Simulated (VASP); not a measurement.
# From one sheet to two: 1T-SnS2 monolayer, part 3 of 5

What are the lattice, gap and band positions of 1T-SnS2 monolayer, and what does a second sheet change?

VASP 6.6.1, plane waves and PAW; the level of theory is named at each step.

So far. Step 6 (The slab in a field, field 0.1): Energy at zero smearing: -13.93771 eV.

### Step 7. With spin-orbit coupling

This step: PBE with D3(BJ), spin-orbit coupling; plane waves and PAW (Sn, S) (VASP 6.6.1).

For heavy elements spin-orbit coupling shifts the highest filled levels.

Contents of INCAR:

```
SYSTEM = SnS2
PREC = Normal
ENCUT = 350
EDIFF = 1E-06
NELM = 120
ISMEAR = 0
SIGMA = 0.03
LREAL = .FALSE.
ALGO = Fast
GGA = PE
IVDW = 12
LNONCOLLINEAR = .TRUE.
MAGMOM = 0 0 0 0 0 0 0 0 0
NBANDS = 28
GGA_COMPAT = .FALSE.
LASPH = .TRUE.
LSORBIT = .TRUE.
LWAVE = .FALSE.
LCHARG = .FALSE.
KPAR = 4
IDIPOL = 3
LDIPOL = .TRUE.
DIPOL = 0.5 0.5 0.5
```

Contents of POSCAR:

```
SnS2
1.0
    3.6605172481      0.0000000000      0.0000000000
   -1.8302586240      3.1701009278      0.0000000000
    0.0000000000      0.0000000000     22.0000000000
Sn S
1 2
Direct
    0.0000000000      0.0000000000      0.5000000000
    0.3333333333      0.6666666667      0.4325208170
    0.6666666667      0.3333333333      0.5674791830
```

Contents of KPOINTS:

```
Automatic mesh
0
Gamma
9 9 1
0 0 0
```

Contents of KPOINTS_OPT:

```
Line mode
14
Line-mode
Reciprocal
  0.00000000   0.00000000   0.00000000 GAMMA
  0.50000000   0.00000000   0.00000000 M

  0.50000000   0.00000000   0.00000000 M
  0.33333333   0.33333333   0.00000000 K

  0.33333333   0.33333333   0.00000000 K
  0.00000000   0.00000000   0.00000000 GAMMA
```

The projector-augmented-wave data sets are Sn and S (PBE family, release 64).

Run with:

```sh
$ mpirun -np 4 vasp_ncl
```

The log of the run:

```text
[... set-up lines as in an earlier step ...]
 entering main loop
       N       E                     dE             d eps       ncg     rms          rms(c)
DAV:   1     0.105706400360E+03    0.10571E+03   -0.39192E+03   688   0.585E+02
DAV:   2     0.229252681056E+01   -0.10341E+03   -0.97588E+02  1084   0.140E+02
DAV:   3    -0.133370523696E+02   -0.15630E+02   -0.15435E+02   844   0.611E+01
DAV:   4    -0.138242639744E+02   -0.48721E+00   -0.48492E+00   928   0.136E+01
DAV:   5    -0.138368043033E+02   -0.12540E-01   -0.12531E-01   892   0.224E+00    0.835E+00
RMM:   6    -0.133326804776E+02    0.50412E+00   -0.63253E-01   731   0.368E+00    0.566E+00
RMM:   7    -0.132922607292E+02    0.40420E-01   -0.52760E-01   756   0.354E+00    0.143E+00
RMM:   8    -0.132691054816E+02    0.23155E-01   -0.54795E-02   776   0.149E+00    0.655E-01
RMM:   9    -0.132684050180E+02    0.70046E-03   -0.12063E-02   843   0.715E-01    0.156E-01
RMM:  10    -0.132681400642E+02    0.26495E-03   -0.18242E-03   849   0.294E-01    0.549E-02
RMM:  11    -0.132682602488E+02   -0.12018E-03   -0.71659E-04   890   0.166E-01    0.272E-02
RMM:  12    -0.132682710497E+02   -0.10801E-04   -0.12315E-04   864   0.789E-02    0.275E-02
RMM:  13    -0.132683021728E+02   -0.31123E-04   -0.36524E-05   895   0.409E-02    0.522E-03
RMM:  14    -0.132683220119E+02   -0.19839E-04   -0.10349E-05   918   0.203E-02    0.404E-03
RMM:  15    -0.132683615918E+02   -0.39580E-04   -0.37880E-06   801   0.104E-02    0.205E-03
RMM:  16    -0.132683890788E+02   -0.27487E-04   -0.17603E-06   781   0.636E-03    0.167E-03
RMM:  17    -0.132684197022E+02   -0.30623E-04   -0.21733E-06   792   0.528E-03    0.155E-03
RMM:  18    -0.132684263684E+02   -0.66661E-05   -0.49497E-07   720   0.289E-03    0.359E-04
RMM:  19    -0.132684280101E+02   -0.16418E-05   -0.16507E-07   589   0.178E-03    0.332E-04
RMM:  20    -0.132684294286E+02   -0.14185E-05   -0.62296E-08   550   0.127E-03    0.444E-04
RMM:  21    -0.132684297991E+02   -0.37049E-06   -0.13894E-08   405   0.891E-04
   1 F= -.13966314E+02 E0= -.13966314E+02  d E =-.867117E-15  mag=    -0.0000     0.0000     0.0000
 Start KPOINTS_OPT (optional k-point list driver)
k-point batch [1-12\42]
       N       E                     dE             ncg
DAV:   1    -0.303827207843E+03   -0.20515E+04      696
DAV:   2    -0.142628871803E+04   -0.11225E+04     1080
DAV:   3    -0.161858359881E+04   -0.19229E+03      856
DAV:   4    -0.162467000099E+04   -0.60864E+01      992
DAV:   5    -0.162483116122E+04   -0.16116E+00      916
DAV:   6    -0.162483661974E+04   -0.54585E-02      956
DAV:   7    -0.162483684405E+04   -0.22431E-03      984
DAV:   8    -0.162483685150E+04   -0.74534E-05      828
DAV:   9    -0.162483685196E+04   -0.45597E-06      736
[...]
k-point batch [37-42\42]
       N       E                     dE             ncg
DAV:   1     0.184153758099E+04   -0.40021E+03      352
DAV:   2     0.131802901350E+04   -0.52351E+03      492
DAV:   3     0.121848521224E+04   -0.99544E+02      432
DAV:   4     0.121505629296E+04   -0.34289E+01      512
DAV:   5     0.121495882804E+04   -0.97465E-01      428
DAV:   6     0.121495521950E+04   -0.36085E-02      492
DAV:   7     0.121495510339E+04   -0.11610E-03      444
DAV:   8     0.121495509668E+04   -0.67090E-05      428
DAV:   9     0.121495509627E+04   -0.41551E-06      356
```

The job ended after 3.1 min (4 MPI ranks of AMD EPYC 7R43, shared host; peak memory 1.5 GiB; 11 min of CPU time).

From OUTCAR (step 7):

```text
   k-points           NKPTS =     12   k-points in BZ     NKDIM =     12   number of bands    NBANDS=     28

   NELECT =      16.0000    total number of electrons

 dipolmoment           0.000000      0.000000     -0.000000 electrons x Angstroem

 E-fermi :  -3.8769

 k-point     1 :       0.0000    0.0000    0.0000
  band No.  band energies     occupation
    ...
     12      -4.4289      1.00000
     13      -4.1481      1.00000
     14      -4.1481      1.00000
     15      -4.0987      1.00000
     16      -4.0987      1.00000
     17      -1.5617      0.00000
     18      -1.5617      0.00000
     19      -0.1883      0.00000
     20      -0.1883      0.00000
     21       1.2777      0.00000
    ...

 Edisp (eV)   -0.69788

  Total      -0.02560    -0.02560    -0.02069    -0.00000    -0.00000     0.00000
  in kB      -0.16063    -0.16063    -0.12985    -0.00000    -0.00000     0.00000
  external pressure =       -0.15 kB  Pullay stress =        0.00 kB

 POSITION                                       TOTAL-FORCE (eV/Angst)
 -----------------------------------------------------------------------------------
      0.00000      0.00000     11.00000         0.000000      0.000000      0.000000
     -0.00000      2.11340      9.51546        -0.000000      0.000000      0.004202
      1.83026      1.05670     12.48454         0.000000     -0.000000     -0.004202
 -----------------------------------------------------------------------------------
    total drift:                                0.000000      0.000000     -0.000000

  FREE ENERGIE OF THE ION-ELECTRON SYSTEM (eV)
  ---------------------------------------------------
  free  energy   TOTEN  =       -13.9663140466 eV

  energy  without entropy=      -13.9663140466  energy(sigma->0) =      -13.96631405

 vacuum level on the upper side and lower side of the slab         2.654         2.654

 Spin-Orbit-Coupling matrix elements
 Ion:    1  E_soc:     -0.0498828
 Ion:    2  E_soc:     -0.0022120
 Ion:    3  E_soc:     -0.0022120

[... 7 parts as in an earlier step ...]

[... 8 further parts left out ...]
```

LASPH is switched on together with spin-orbit coupling, so the change from the scalar run holds both.

This step gave:

```yaml
electronic_cycles: 21
free_energy_toten: -13.97 eV
fermi_energy: -3.877 eV
least_gap_on_mesh_and_path: 1.579 eV
least_direct_gap_on_mesh_and_path: 1.844 eV
dipole_moment: 0, 0, 0 e·Å
```

On-site spin-orbit energy by atom:

```tsv
atom	on-site spin-orbit energy (eV)
Sn1	-0.0499
S2	-0.0022
S3	-0.0022
```

The electronic bands at the labelled points (eV, zero at the valence-band top; v1 is the highest filled band, c1 the lowest empty one):

```tsv
point	v4	v3	v2	v1	c1	c2	c3	c4
Γ	-0.12	-0.12	-0.07	-0.07	2.47	2.47	3.84	3.84
0.46 of the way	-0.66	-0.66	-0.05	-0.05	2.72	2.72	4.88	4.88
M	-0.53	-0.53	-0.26	-0.26	1.58	1.58	4.78	4.78
0.54 of the way	-0.77	-0.77	-0.49	-0.49	2.40	2.40	5.84	5.84
K	-0.68	-0.68	-0.67	-0.67	2.66	2.66	6.02	6.02
0.46 of the way	-0.90	-0.90	-0.33	-0.33	2.87	2.87	5.58	5.58
Γ	-0.12	-0.12	-0.07	-0.07	2.47	2.47	3.84	3.84
```

### Step 8. A rigid stacking

This step: PBE with D3(BJ); plane waves and PAW (Sn, S) (VASP 6.6.1).

System of this step: bilayer of 1T-SnS2 monolayer. The cell holds 6 atoms: 2 Sn and 4 S. Its edges and angles: a = 3.661 Å, b = 3.661 Å, c = 26.038 Å, α = 90.0°, β = 90.0°, γ = 120.0°. upper sheet same orientation, shifted by (0.00, 0.00). Vacuum lies along c.

Two rigid sheets are set at a typed distance in several high-symmetry stackings, to find where to start. The upper sheet is shifted or turned in the plane and never flipped over.

Contents of INCAR:

```
SYSTEM = SnS2
PREC = Normal
ENCUT = 350
EDIFF = 1E-05
NELM = 120
ISMEAR = 0
SIGMA = 0.03
LREAL = .FALSE.
ALGO = Fast
GGA = PE
IVDW = 12
NBANDS = 22
LORBIT = 11
LWAVE = .FALSE.
LCHARG = .FALSE.
KPAR = 4
IDIPOL = 3
LDIPOL = .TRUE.
DIPOL = 0.5 0.5 0.5
```

Contents of POSCAR:

```
SnS2
1.0
    3.6605172481      0.0000000000      0.0000000000
   -1.8302586240      3.1701009278      0.0000000000
    0.0000000000      0.0000000000     26.0381681040
Sn S
2 4
Direct
    0.0000000000      0.0000000000      0.3834579300
    0.0000000000      0.0000000000      0.6165420700
    0.3333333300      0.6666666700      0.3264438600
    0.6666666700      0.3333333300      0.4404720000
    0.3333333300      0.6666666700      0.5595280000
    0.6666666700      0.3333333300      0.6735561400
```

KPOINTS is that of step 7.

Run with:

```sh
$ mpirun -np 4 vasp_std
```

The log of the run:

```text
[banner, memory and clock lines left out]
running    4 mpi-ranks, on    1 nodes
 distrk:  each k-point on    1 cores,    4 groups
 distr:  one band on    1 cores,    1 groups

 POSCAR found type information on POSCAR SnS
 POSCAR found :  2 types and       6 ions
 LDA part: xc-table for (Slater+PW92), standard interpolation
 POSCAR, INCAR and KPOINTS ok, starting setup
 FFT: planning ... GRIDC
 FFT: planning ... GRID_SOFT
 FFT: planning ... GRID
 WAVECAR not read
 entering main loop
       N       E                     dE             d eps       ncg     rms          rms(c)
DAV:   1     0.208403754916E+03    0.20840E+03   -0.92895E+03   528   0.812E+02
DAV:   2    -0.411342868165E+00   -0.20882E+03   -0.20308E+03   788   0.185E+02
DAV:   3    -0.266789649641E+02   -0.26268E+02   -0.25926E+02   642   0.734E+01
DAV:   4    -0.275651300771E+02   -0.88617E+00   -0.88322E+00   716   0.160E+01
DAV:   5    -0.275912921870E+02   -0.26162E-01   -0.26137E-01   684   0.271E+00    0.118E+01
RMM:   6    -0.265730811128E+02    0.10182E+01   -0.16055E+00   538   0.493E+00    0.787E+00
RMM:   7    -0.265313747130E+02    0.41706E-01   -0.17389E+00   574   0.513E+00    0.183E+00
RMM:   8    -0.264517608605E+02    0.79614E-01   -0.30399E-01   569   0.262E+00    0.330E-01
RMM:   9    -0.264538063640E+02   -0.20455E-02   -0.26475E-02   649   0.993E-01    0.179E-01
RMM:  10    -0.264540622727E+02   -0.25591E-03   -0.60532E-03   707   0.417E-01    0.517E-02
RMM:  11    -0.264542418237E+02   -0.17955E-03   -0.13056E-03   682   0.189E-01    0.278E-02
RMM:  12    -0.264542716618E+02   -0.29838E-04   -0.27232E-04   717   0.844E-02    0.233E-02
RMM:  13    -0.264542954161E+02   -0.23754E-04   -0.54757E-05   529   0.369E-02    0.659E-03
RMM:  14    -0.264543191253E+02   -0.23709E-04   -0.10248E-05   421   0.171E-02    0.352E-03
RMM:  15    -0.264543407235E+02   -0.21598E-04   -0.50263E-06   409   0.113E-02    0.167E-03
RMM:  16    -0.264543565175E+02   -0.15794E-04   -0.27790E-06   382   0.777E-03    0.168E-03
RMM:  17    -0.264543606013E+02   -0.40838E-05   -0.10413E-06   314   0.537E-03
   1 F= -.28086108E+02 E0= -.28086108E+02  d E =-.106387E-16
```

The job ended after 29 s (4 MPI ranks; peak memory 0.69 GiB; 96 s of CPU time).

OUTCAR, selected parts (step 8):

```text
   k-points           NKPTS =     12   k-points in BZ     NKDIM =     12   number of bands    NBANDS=     22

   ENCUT  =  350.0 eV  25.72 Ry    5.07 a.u.   5.58  5.58 39.72*2*pi/ulx,y,z

   NELECT =      32.0000    total number of electrons

 E-fermi :  -1.9745

 k-point     1 :       0.0000    0.0000    0.0000
  band No.  band energies     occupation
    ...
     12      -2.6194      2.00000
     13      -2.2863      2.00000
     14      -2.2863      2.00000
     15      -2.2383      2.00000
     16      -2.2383      2.00000
     17       0.1135      0.00000
     18       0.6617      0.00000
     19       1.7018      0.00000
     20       1.7212      0.00000
     21       3.2699      0.00000
    ...

 Edisp (eV)   -1.63175

  Total      -0.10051    -0.10051    -0.38359    -0.00000    -0.00000     0.00000
  in kB      -0.53295    -0.53295    -2.03398    -0.00000    -0.00000     0.00000
  external pressure =       -1.03 kB  Pullay stress =        0.00 kB

 POSITION                                       TOTAL-FORCE (eV/Angst)
 -----------------------------------------------------------------------------------
      0.00000      0.00000      9.98454        -0.000000      0.000000      0.031520
      0.00000      0.00000     16.05363        -0.000000      0.000000     -0.031520
     -0.00000      2.11340      8.50000         0.000000     -0.000000      0.010927
      1.83026      1.05670     11.46908        -0.000000      0.000000      0.020567
     -0.00000      2.11340     14.56908         0.000000      0.000000     -0.020567
      1.83026      1.05670     17.53817        -0.000000      0.000000     -0.010927
 -----------------------------------------------------------------------------------
    total drift:                                0.000000      0.000000     -0.000000

  FREE ENERGIE OF THE ION-ELECTRON SYSTEM (eV)
  ---------------------------------------------------
  free  energy   TOTEN  =       -28.0861080109 eV

  energy  without entropy=      -28.0861080109  energy(sigma->0) =      -28.08610801

 vacuum level on the upper side and lower side of the slab         4.433         4.433

[... 2 parts as in an earlier step ...]

[... 14 further parts left out ...]
```

This step gave:

```yaml
electronic_cycles: 17
electrons: 32
free_energy_toten: -28.09 eV
fermi_energy: -1.974 eV
gap_on_the_k_mesh: 1.579 eV
least_direct_gap_on_the_k_mesh: 1.797 eV
```

Energy at zero smearing: -28.08611 eV.

### Step 9. A rigid stacking

INCAR is that of step 8.

Contents of POSCAR:

```
SnS2
1.0
    3.6605172481      0.0000000000      0.0000000000
   -1.8302586240      3.1701009278      0.0000000000
    0.0000000000      0.0000000000     26.0381681040
Sn S
2 4
Direct
    0.0000000000      0.0000000000      0.3834579300
    0.3333333300      0.6666666700      0.6165420700
    0.3333333300      0.6666666700      0.3264438600
    0.6666666700      0.3333333300      0.4404720000
    0.6666666700      0.3333333300      0.5595280000
    0.0000000000      1.0000000000      0.6735561400
```

KPOINTS is that of step 8.

Run with:

```sh
$ mpirun -np 4 vasp_std
```

The log of the run:

```text
[... set-up lines as in an earlier step ...]
 entering main loop
       N       E                     dE             d eps       ncg     rms          rms(c)
DAV:   1     0.209472143335E+03    0.20947E+03   -0.92910E+03   528   0.813E+02
DAV:   2    -0.716656084269E+00   -0.21019E+03   -0.20378E+03   808   0.185E+02
DAV:   3    -0.265898634675E+02   -0.25873E+02   -0.25563E+02   638   0.734E+01
DAV:   4    -0.274220691001E+02   -0.83221E+00   -0.82881E+00   714   0.157E+01
[...]
RMM:  14    -0.263013604759E+02   -0.12414E-04   -0.11174E-05   422   0.175E-02    0.361E-03
RMM:  15    -0.263013919429E+02   -0.31467E-04   -0.74603E-06   415   0.128E-02    0.269E-03
RMM:  16    -0.263013995015E+02   -0.75586E-05   -0.19239E-06   363   0.735E-03
   1 F= -.27928019E+02 E0= -.27928019E+02  d E =-.129876E-16
```

The job ended after 27 s (4 MPI ranks; peak memory 0.72 GiB; 93 s of CPU time).

OUTCAR, selected parts (step 9):

```text
 Edisp (eV)   -1.62662

  Total      -0.21588    -0.21588     1.57032    -0.00000     0.00000     0.00000
  in kB      -1.14470    -1.14470     8.32672    -0.00000     0.00000     0.00000
  external pressure =        2.01 kB  Pullay stress =        0.00 kB

 POSITION                                       TOTAL-FORCE (eV/Angst)
 -----------------------------------------------------------------------------------
      0.00000      0.00000      9.98454         0.000000      0.000000     -0.076775
     -0.00000      2.11340     16.05363        -0.000000      0.000000      0.076775
     -0.00000      2.11340      8.50000        -0.000000      0.000000     -0.015844
      1.83026      1.05670     11.46908         0.000000      0.000000     -0.318228
      1.83026      1.05670     14.56908        -0.000000     -0.000000      0.318228
      0.00000      0.00000     17.53817         0.000000      0.000000      0.015844
 -----------------------------------------------------------------------------------
    total drift:                               -0.000010      0.000006     -0.000003

  FREE ENERGIE OF THE ION-ELECTRON SYSTEM (eV)
  ---------------------------------------------------
  free  energy   TOTEN  =       -27.9280187975 eV

  energy  without entropy=      -27.9280187975  energy(sigma->0) =      -27.92801880

[... 2 parts as in an earlier step ...]

[... 1 further part left out ...]
[key lines of the parts left out:]
E-fermi :  -1.8548
```

Energy at zero smearing: -27.92802 eV.

### Step 10. A rigid stacking

INCAR is that of step 9.

Contents of POSCAR:

```
SnS2
1.0
    3.6605172481      0.0000000000      0.0000000000
   -1.8302586240      3.1701009278      0.0000000000
    0.0000000000      0.0000000000     26.0381681040
Sn S
2 4
Direct
    0.0000000000      0.0000000000      0.3834579300
    0.6666666700      0.3333333300      0.6165420700
    0.3333333300      0.6666666700      0.3264438600
    0.6666666700      0.3333333300      0.4404720000
    1.0000000000      0.0000000000      0.5595280000
    0.3333333300      0.6666666700      0.6735561400
```

KPOINTS is that of step 9.

Run with:

```sh
$ mpirun -np 4 vasp_std
```

The log of the run:

```text
[... set-up lines as in an earlier step ...]
 entering main loop
       N       E                     dE             d eps       ncg     rms          rms(c)
DAV:   1     0.207806012463E+03    0.20781E+03   -0.92988E+03   528   0.813E+02
DAV:   2    -0.130979928988E+00   -0.20794E+03   -0.20109E+03   778   0.184E+02
DAV:   3    -0.266689102587E+02   -0.26538E+02   -0.26249E+02   644   0.737E+01
DAV:   4    -0.275517127384E+02   -0.88280E+00   -0.87830E+00   692   0.161E+01
[...]
RMM:  14    -0.264440787252E+02   -0.21246E-04   -0.13321E-05   422   0.196E-02    0.433E-03
RMM:  15    -0.264440992159E+02   -0.20491E-04   -0.56666E-06   407   0.123E-02    0.295E-03
RMM:  16    -0.264441085991E+02   -0.93832E-05   -0.24096E-06   369   0.809E-03
   1 F= -.28075408E+02 E0= -.28075408E+02  d E =-.431681E-19
```

The job ended after 26 s (4 MPI ranks; peak memory 0.74 GiB).

Parts of OUTCAR (step 10):

```text
 Edisp (eV)   -1.63130

  Total      -0.09687    -0.09687    -0.33507    -0.00000     0.00000     0.00000
  in kB      -0.51366    -0.51366    -1.77674    -0.00000     0.00000     0.00000
  external pressure =       -0.93 kB  Pullay stress =        0.00 kB

 POSITION                                       TOTAL-FORCE (eV/Angst)
 -----------------------------------------------------------------------------------
      0.00000      0.00000      9.98454         0.000000     -0.000000      0.030852
      1.83026      1.05670     16.05363        -0.000000      0.000000     -0.030852
     -0.00000      2.11340      8.50000         0.000000      0.000000      0.019392
      1.83026      1.05670     11.46908        -0.000000      0.000000     -0.014289
      0.00000      0.00000     14.56908         0.000000     -0.000000      0.014289
     -0.00000      2.11340     17.53817        -0.000000     -0.000000     -0.019392
 -----------------------------------------------------------------------------------
    total drift:                                0.000010     -0.000006      0.000003

  FREE ENERGIE OF THE ION-ELECTRON SYSTEM (eV)
  ---------------------------------------------------
  free  energy   TOTEN  =       -28.0754079864 eV

  energy  without entropy=      -28.0754079864  energy(sigma->0) =      -28.07540799

[... 2 parts as in an earlier step ...]

[... 1 further part left out ...]
[key lines of the parts left out:]
E-fermi :  -1.9596
```

Energy at zero smearing: -28.07541 eV.

(Part 3 of 5 ends here.)

[Lines on the potential files, build, host, timing and source positions are cut from VASP's logs without a mark.]

[Logs are printed without paths, hosts, clocks, repeated set-up lines and the standing remarks that a program may print on its own settings, such as how far it seeks lower states.]

[Hosts, paths, dates, database ids (printed as entryN), source tags and the programs' standing remarks are cut or masked in the printed files.]

[Runs that stopped without an error message from VASP are left out.]

[In band tables of VASP the shares of atoms and orbitals are scaled to a sum of 1 inside the atoms' spheres.]
